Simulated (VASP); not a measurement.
The input files of a VASP run:

INCAR:
```
! general
SYSTEM  =  AlB2
PREC    =  Accurate
ENCUT   =  520   ! plane-wave cut-off (eV)
LREAL   =  .FALSE.   ! projection in real space or not
LASPH   =  .TRUE.   ! aspherical one-centre terms

! electronic loop
EDIFF   =  1E-6
NELM    =  100
ALGO    =  Normal

! smearing
ISMEAR  =  1   ! Methfessel-Paxton
SIGMA   =  0.1

! functional
GGA     =  PS   ! PBEsol

! ions
IBRION  =  2   ! conjugate gradients
NSW     =  60   ! most ionic steps
ISIF    =  3
EDIFFG  =  -0.02   ! ionic stop

! output
LWAVE   =  .FALSE.
LCHARG  =  .FALSE.
```

File KPOINTS:
```
Automatic mesh
0
Gamma
11 11 8
0 0 0
```

File POSCAR:
```
AlB2
1.0
  1.4970540774  -2.5929732658   0.0000000000
  1.4970540774   2.5929732658   0.0000000000
  0.0000000000   0.0000000000   3.2763819322
Al B
1 2
Direct
  0.0000000000   0.0000000000   0.0000000000
  0.3333330000   0.6666670000   0.5000000000
  0.6666670000   0.3333330000   0.5000000000
```

POTCAR, in this order: Al B (PBE.64 set). Program: vasp_std.

Question: Translate this PBEsol calculation to Quantum ESPRESSO's pw.x.

Answer: One equivalent input (not run):
```
&CONTROL
  calculation = 'vc-relax'
  pseudo_dir = './pseudo'
  outdir = './out'
  tprnfor = .true.
  tstress = .true.
  nstep = 60
  forc_conv_thr = 0.00078
/
&SYSTEM
  ibrav = 0
  nat = 3
  ntyp = 2
  ecutwfc = 76
  occupations = 'smearing'
  smearing = 'methfessel-paxton'
  degauss = 0.00735
  input_dft = 'pbesol'
/
&ELECTRONS
  conv_thr = 7.3e-08
  electron_maxstep = 100
/
&IONS
/
&CELL
/
ATOMIC_SPECIES
  Al 26.982 Al.upf
  B 10.810 B.upf
CELL_PARAMETERS angstrom
     1.4970541   -2.5929733    0.0000000
     1.4970541    2.5929733   -0.0000000
    -0.0000000    0.0000000    3.2763819
ATOMIC_POSITIONS crystal
  Al   0.0000000  0.0000000  0.0000000
  B    0.3333330  0.6666670  0.5000000
  B    0.6666670  0.3333330  0.5000000
K_POINTS automatic
  11 11 8 0 0 0
```
The two are equivalent in intent, not identical: the potentials are each code's own (VASP's PAW set, PseudoDojo norm-conserving files in pw.x), so ENCUT and ecutwfc are chosen apart and not converted; conv_thr bounds pw.x's estimated SCF error, while EDIFF bounds the energy change between steps; forc_conv_thr acts on force components and is met together with etot_conv_thr.

The compound is AlB2 in the AlB2 type structure. This run relaxes it. Symmetry was kept, so distortions that lower it aren't found. The start is the result of an earlier pass.
